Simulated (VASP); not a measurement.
An input for Quantum ESPRESSO's pw.x (written as the equivalent of a VASP run, and not itself run):

```
&CONTROL
  calculation = 'vc-relax'
  pseudo_dir = './pseudo'
  outdir = './out'
  tprnfor = .true.
  tstress = .true.
  nstep = 30
  forc_conv_thr = 0.00039
/
&SYSTEM
  ibrav = 0
  nat = 4
  ntyp = 2
  ecutwfc = 96
  occupations = 'smearing'
  smearing = 'methfessel-paxton'
  degauss = 0.00735
  input_dft = 'vdw-df-obk8'
  nspin = 2
  starting_magnetization(1) = 0.31
  starting_magnetization(2) = -0.01
/
&ELECTRONS
  conv_thr = 7.3e-09
  electron_maxstep = 100
/
&IONS
/
&CELL
  cell_dofree = 'shape'
/
ATOMIC_SPECIES
  Mn 54.938 Mn.upf
  Sb 121.760 Sb.upf
CELL_PARAMETERS angstrom
     2.0201315   -3.4989705    0.0000000
     2.0201315    3.4989705    0.0000000
     0.0000000    0.0000000    5.5419539
ATOMIC_POSITIONS crystal
  Mn   0.0000000  0.0000000  0.5000000
  Mn   0.0000000  0.0000000  0.0000000
  Sb   0.3333330  0.6666670  0.2500000
  Sb   0.6666670  0.3333330  0.7500000
K_POINTS automatic
  9 9 6 0 0 0
```

Task: Write the VASP files for the same calculation (optB88-vdW).

Result: This is not unique; one that fits is 
**INCAR**
```
SYSTEM = MnSb
PREC = Accurate
ENCUT = 520
EDIFF = 1E-7
NELM = 100
ALGO = Normal
LREAL = .FALSE.
LASPH = .TRUE.
ISMEAR = 1
SIGMA = 0.1
GGA = BO
PARAM1 = 0.1833333333
PARAM2 = 0.22
LUSE_VDW = .TRUE.
AGGAC = 0.0
LMAXMIX = 4
ISPIN = 2
MAGMOM = 3.1 3.1 -0.1 -0.1
LORBIT = 10
LWAVE = .FALSE.
LCHARG = .FALSE.
ISIF = 4
IBRION = 2
NSW = 30
EDIFFG = -0.01
```

KPOINTS:
```
Automatic mesh
0
Gamma
9 9 6
0 0 0
```

POSCAR:
```
MnSb
1
    2.0201315118    -3.4989704947     0.0000000000
    2.0201315118     3.4989704947     0.0000000000
    0.0000000000     0.0000000000     5.5419539275
Mn Sb
2 2
Direct
  0.0000000000   0.0000000000   0.5000000000
  0.0000000000   0.0000000000   0.0000000000
  0.3333330000   0.6666670000   0.2500000000
  0.6666670000   0.3333330000   0.7500000000
```

POTCAR, in this order: Mn_pv Sb (PBE.64 set). Program: vasp_std.

Limits of the translation: the potentials are each code's own (VASP's PAW set, PseudoDojo norm-conserving files in pw.x), so ENCUT and ecutwfc are chosen apart and not converted; conv_thr bounds pw.x's estimated SCF error, while EDIFF bounds the energy change between steps; starting_magnetization is a fraction of the valence charge and MAGMOM a moment in μB, so they match only roughly; forc_conv_thr acts on force components and is met together with etot_conv_thr.

The compound is MnSb in the NiAs type structure. This cell is one point of a volume scan, at 0.97 of the reference volume.
